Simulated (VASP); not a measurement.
All values below come from PBE GGA with D4 dispersion, VASP's PBE PAW potentials (set 64) (plane waves; VASP).

The input files of a VASP run:

POSCAR:
```
PtTe2
1.0
  2.0478018111  -3.5468963926   0.0000000000
  2.0478018111   3.5468963926   0.0000000000
  0.0000000000   0.0000000000   5.1200856524
Te Pt
2 1
Direct
  0.3333330000   0.6666670000   0.2670621708
  0.6666670000   0.3333330000   0.7329378292
  0.0000000000   1.0000000000   1.0000000000
```

### KPOINTS
```
Automatic mesh
0
Gamma
9 9 6
0 0 0
```

**INCAR**
```
SYSTEM = PtTe2
PREC = Accurate
ENCUT = 520
EDIFF = 1E-7
NELM = 100
ALGO = Normal
LREAL = .FALSE.
LASPH = .TRUE.
ISMEAR = 1
SIGMA = 0.1
GGA = PE
IVDW = 13
LMAXMIX = 6
LWAVE = .FALSE.
LCHARG = .FALSE.
ISIF = 4
IBRION = 2
NSW = 30
EDIFFG = -0.01
```

POTCAR, in this order: Te Pt (PBE.64 set). Program: vasp_std.

Output

File OUTCAR:
```
 ion  position               nearest neighbor table
   1  0.333  0.667  0.267-   3 2.73   3 2.73   3 2.73   2 3.36   2 3.36   2 3.36   2 3.62   2 3.62
                             2 3.62
   2  0.667  0.333  0.733-   3 2.73   3 2.73   3 2.73   1 3.36   1 3.36   1 3.36   1 3.62   1 3.62
                             1 3.62
   3  0.000  0.000  0.000-   1 2.73   2 2.73   2 2.73   1 2.73   2 2.73   1 2.73
  LATTYP: Found a hexagonal cell.
 ALAT       =     4.0956032861
 C/A-ratio  =     1.2501419924
 Subroutine PRICEL returns:
 Original cell was already a primitive cell.
 Subroutine GETGRP returns: Found 12 space group operations
The static configuration has the point symmetry D_3d.
The dynamic configuration has the point symmetry D_3d.
 Subroutine INISYM returns: Found 12 space group operations
 Subroutine IBZKPT returns following result:
 Found     62 irreducible k-points:

 Following reciprocal coordinates:
            Coordinates               Weight
  0.000000  0.000000  0.000000      1.000000
  0.111111  0.000000  0.000000      6.000000
  0.222222  0.000000  0.000000      6.000000
  0.333333  0.000000  0.000000      6.000000
  0.444444  0.000000  0.000000      6.000000
  0.111111  0.111111  0.000000      6.000000
  0.222222  0.111111  0.000000     12.000000
  0.333333  0.111111  0.000000     12.000000
  0.444444  0.111111  0.000000      6.000000
  0.222222  0.222222  0.000000      6.000000
  0.333333  0.222222  0.000000     12.000000
  0.333333  0.333333  0.000000      2.000000
  0.000000  0.000000  0.166667      2.000000
  0.111111  0.000000  0.166667      6.000000
  0.000000  0.111111  0.166667      6.000000
  0.222222  0.000000  0.166667      6.000000
  0.000000  0.222222  0.166667      6.000000
  0.333333  0.000000  0.166667      6.000000
  0.000000  0.333333  0.166667      6.000000
  0.444444  0.000000  0.166667      6.000000
  0.000000  0.444444  0.166667      6.000000
  0.111111  0.111111  0.166667     12.000000
  0.222222  0.111111  0.166667     12.000000
 -0.111111  0.333333  0.166667     12.000000
  0.333333  0.111111  0.166667     12.000000
 -0.111111  0.444444  0.166667     12.000000
  0.444444  0.111111  0.166667     12.000000
  0.222222  0.222222  0.166667     12.000000
  0.333333  0.222222  0.166667     12.000000
 -0.222222 -0.444444  0.166667     12.000000
  0.333333  0.333333  0.166667      4.000000
  0.000000  0.000000  0.333333      2.000000
  0.111111  0.000000  0.333333      6.000000
  0.000000  0.111111  0.333333      6.000000
  0.222222  0.000000  0.333333      6.000000
  0.000000  0.222222  0.333333      6.000000
  0.333333  0.000000  0.333333      6.000000
  0.000000  0.333333  0.333333      6.000000
  0.444444  0.000000  0.333333      6.000000
  0.000000  0.444444  0.333333      6.000000
   k-points           NKPTS =     62   k-points in BZ     NKDIM =     62   number of bands    NBANDS=     15
   number of dos      NEDOS =    301   number of ions     NIONS =      3
   total plane-waves  NPLWV =  36000
   dimension x,y,z NGX =    30 NGY =   30 NGZ =   40
   dimension x,y,z NGXF=    60 NGYF=   60 NGZF=   80
   ions per type =               2   1
   PREC   = accura    normal or accurate (medium, high low for compatibility)
   ISTART =      0    job   : 0-new  1-cont  2-samecut
   ICHARG =      2    charge: 1-file 2-atom 10-const
   ISPIN  =      1    spin polarized calculation?
   LNONCOLLINEAR =      F non collinear calculations
   LSORBIT =      F    spin-orbit coupling
   INIWAV =      1    electr: 0-lowe 1-rand  2-diag
   ENCUT  =  520.0 eV  38.22 Ry    6.18 a.u.   7.62  7.62  9.52*2*pi/ulx,y,z
   NELM   =    100;   NELMIN=  2; NELMDL= -5     # of ELM steps
...
```

File OSZICAR:
```
       N       E                     dE             d eps       ncg     rms          rms(c)
DAV:   1     0.109562553050E+03    0.10956E+03   -0.93964E+03  1860   0.125E+03
DAV:   2    -0.949202553834E+01   -0.11905E+03   -0.11611E+03  2392   0.218E+02
DAV:   3    -0.138432138621E+02   -0.43512E+01   -0.42898E+01  2329   0.447E+01
DAV:   4    -0.138980509588E+02   -0.54837E-01   -0.54827E-01  2377   0.540E+00
DAV:   5    -0.138990015966E+02   -0.95064E-03   -0.95063E-03  2337   0.603E-01    0.126E+01
DAV:   6    -0.136753248354E+02    0.22368E+00   -0.23668E+00  1895   0.139E+01    0.841E+00
DAV:   7    -0.135682167411E+02    0.10711E+00   -0.60338E-01  1902   0.783E+00    0.373E+00
DAV:   8    -0.135471904188E+02    0.21026E-01   -0.72510E-02  2042   0.224E+00    0.980E-01
DAV:   9    -0.135451981608E+02    0.19923E-02   -0.90904E-03  2119   0.881E-01    0.495E-01
DAV:  10    -0.135452596085E+02   -0.61448E-04   -0.14290E-03  2183   0.262E-01    0.840E-02
DAV:  11    -0.135452220020E+02    0.37607E-04   -0.29090E-04  2063   0.146E-01    0.377E-02
DAV:  12    -0.135452267047E+02   -0.47027E-05   -0.18465E-05  2154   0.321E-02    0.405E-02
DAV:  13    -0.135452258757E+02    0.82895E-06   -0.37896E-06  2007   0.131E-02    0.656E-03
DAV:  14    -0.135452252851E+02    0.59058E-06   -0.25709E-06  2252   0.141E-02    0.153E-03
DAV:  15    -0.135452253838E+02   -0.98687E-07   -0.14154E-07  1357   0.269E-03
   1 F= -.15304515E+02 E0= -.15304641E+02  d E =-.153045E+02
       N       E                     dE             d eps       ncg     rms          rms(c)
DAV:   1    -0.135534690585E+02   -0.82438E-02   -0.37916E-01  1909   0.401E+00    0.483E-01
DAV:   2    -0.135529265120E+02    0.54255E-03   -0.10970E-02  2049   0.731E-01    0.198E-01
DAV:   3    -0.135526096231E+02    0.31689E-03   -0.52877E-04  2403   0.180E-01    0.114E-01
DAV:   4    -0.135525112737E+02    0.98349E-04   -0.30344E-04  2077   0.130E-01    0.505E-02
DAV:   5    -0.135525118522E+02   -0.57850E-06   -0.42397E-05  1986   0.549E-02    0.167E-02
DAV:   6    -0.135525131232E+02   -0.12710E-05   -0.39941E-06  2225   0.160E-02    0.698E-03
DAV:   7    -0.135525132595E+02   -0.13629E-06   -0.35025E-07  2019   0.496E-03    0.780E-04
DAV:   8    -0.135525132512E+02    0.82637E-08   -0.19469E-08  1021   0.107E-03
   2 F= -.15310996E+02 E0= -.15311051E+02  d E =-.648024E-02
       N       E                     dE             d eps       ncg     rms          rms(c)
DAV:   1    -0.135565789425E+02   -0.40657E-02   -0.36304E-01  1902   0.391E+00    0.487E-01
DAV:   2    -0.135560254474E+02    0.55350E-03   -0.10553E-02  2042   0.722E-01    0.194E-01
DAV:   3    -0.135557220399E+02    0.30341E-03   -0.51905E-04  2419   0.179E-01    0.112E-01
DAV:   4    -0.135556268116E+02    0.95228E-04   -0.29866E-04  2070   0.129E-01    0.513E-02
DAV:   5    -0.135556273441E+02   -0.53246E-06   -0.41544E-05  1979   0.546E-02    0.165E-02
DAV:   6    -0.135556286279E+02   -0.12838E-05   -0.39191E-06  2225   0.158E-02    0.700E-03
DAV:   7    -0.135556287766E+02   -0.14868E-06   -0.34749E-07  1977   0.496E-03    0.799E-04
DAV:   8    -0.135556287715E+02    0.50325E-08   -0.17633E-08  1028   0.100E-03
   3 F= -.15313313E+02 E0= -.15313278E+02  d E =-.879743E-02
       N       E                     dE             d eps       ncg     rms          rms(c)
DAV:   1    -0.135557126199E+02   -0.83843E-04   -0.23183E-03  1888   0.312E-01    0.391E-02
DAV:   2    -0.135557093627E+02    0.32572E-05   -0.67566E-05  2070   0.580E-02    0.154E-02
DAV:   3    -0.135557077815E+02    0.15813E-05   -0.34654E-06  2380   0.146E-02    0.883E-03
DAV:   4    -0.135557076112E+02    0.17030E-06   -0.19173E-06  2098   0.103E-02    0.420E-03
DAV:   5    -0.135557077076E+02   -0.96403E-07   -0.27130E-07  1608   0.447E-03
   4 F= -.15313327E+02 E0= -.15313284E+02  d E =-.881154E-02
       N       E                     dE             d eps       ncg     rms          rms(c)
DAV:   1    -0.135559603636E+02   -0.25275E-03   -0.11157E-02  1874   0.762E-01    0.769E-02
DAV:   2    -0.135558150205E+02    0.14534E-03   -0.40966E-04  2119   0.161E-01    0.485E-02
DAV:   3    -0.135557867988E+02    0.28222E-04   -0.69936E-05  2189   0.731E-02    0.204E-02
DAV:   4    -0.135557782285E+02    0.85703E-05   -0.25806E-05  2196   0.383E-02    0.132E-02
DAV:   5    -0.135557781643E+02    0.64214E-07   -0.25781E-06  1986   0.117E-02    0.310E-03
DAV:   6    -0.135557781813E+02   -0.16999E-07   -0.17123E-07  1225   0.368E-03
   5 F= -.15313429E+02 E0= -.15313393E+02  d E =-.102442E-03
```

### OUTCAR
```
------------------------ aborting loop because EDIFF is reached ----------------------------------------
  Edisp (eV):   -1.75765
  FORCE on cell =-STRESS in cart. coord.  units (eV):
  Direction    XX          YY          ZZ          XY          YZ          ZX
  --------------------------------------------------------------------------------------
  Total      -0.84486    -0.84486    -0.80992    -0.00000    -0.00000     0.00000
  in kB     -18.19919   -18.19919   -17.44663    -0.00000    -0.00000     0.00000
  external pressure =      -17.95 kB  Pullay stress =        0.00 kB
  volume of cell :       74.38
      direct lattice vectors                 reciprocal lattice vectors
     2.035859700 -3.526212103  0.000000000     0.245596492 -0.141795214  0.000000000
     2.035859700  3.526212103 -0.000000000     0.245596492  0.141795214 -0.000000000
    -0.000000000  0.000000000  5.180329379     0.000000000  0.000000000  0.193037918
  FREE ENERGIE OF THE ION-ELECTRON SYSTEM (eV)
  ---------------------------------------------------
  free  energy   TOTEN  =       -15.3134293715 eV

  energy  without entropy=      -15.3133213738  energy(sigma->0) =      -15.31339337

 reached required accuracy - stopping structural energy minimisation
```
(Selected blocks of OUTCAR.)

### CONTCAR
```
PtTe2
   1.00000000000000
     2.0358597001851289   -3.5262121032928082    0.0000000000000000
     2.0358597001851289    3.5262121032928082   -0.0000000000000000
    -0.0000000000000000    0.0000000000000000    5.1803293790418037
  Te              Pt
     2     1
Direct
     0.3333330000000032    0.6666669999999968    0.2623766454662983
     0.6666669999999968    0.3333330000000032    0.7376233545337018
     0.0000000000000000    0.0000000000000000    0.0000000000000000
```

**OUTCAR**
```
 val. band max:        8.4452674444   @ k =   0.0000   0.3333   0.1667

 cond. band min:       8.5048168297   @ k =   0.4444   0.1111   0.0000


 Fermi energy:         8.4832162781

 k-point     1 :       0.0000    0.0000    0.0000
  band No.  band energies     occupation
      1      -5.4268      2.00000
      2      -2.0452      2.00000
      3       1.8862      2.00000
      4       2.9119      2.00000
      5       2.9119      2.00000
      6       4.8453      2.00000
      7       4.8453      2.00000
      8       5.8807      2.00000
      9       7.9853      2.00000
     10       7.9854      2.00000
     11       9.3505     -0.00000
     12       9.3505     -0.00000
     13      10.0003     -0.00000
     14      11.1499      0.00000
     15      12.5494      0.00000

 k-point     2 :       0.1111    0.0000    0.0000
  band No.  band energies     occupation
      1      -5.2979      2.00000
      2      -2.1219      2.00000
      3       2.0368      2.00000
      4       2.9821      2.00000
      5       3.0214      2.00000
      6       4.7294      2.00000
      7       4.7846      2.00000
      8       5.7140      2.00000
      9       7.1652      2.00000
     10       7.5760      2.00000
     11       8.6527     -0.03755
     12       9.6957     -0.00000
     13      10.3024     -0.00000
     14      11.9564      0.00000
     15      13.0744      0.00000

 k-point     3 :       0.2222    0.0000    0.0000
  band No.  band energies     occupation
      1      -4.9272      2.00000
      2      -2.3306      2.00000
      3       2.4575      2.00000
      4       3.1723      2.00000
      5       3.2883      2.00000
      6       4.1747      2.00000
      7       4.6627      2.00000
      8       5.2639      2.00000
      9       6.3677      2.00000
     10       6.8309      2.00000
     11       7.6506      2.00000
     12      10.1311     -0.00000
     13      10.2580     -0.00000
     14      12.3617      0.00000
     15      13.6112      0.00000
...
```

Unless said otherwise, spin-orbit coupling is left out, though it shifts the bands of the heavy elements here.

The compound is PtTe2 in the 1T layered structure. This cell is one point of a volume scan, at 1.03 of the reference volume. Symmetry was kept, so distortions that lower it aren't found.
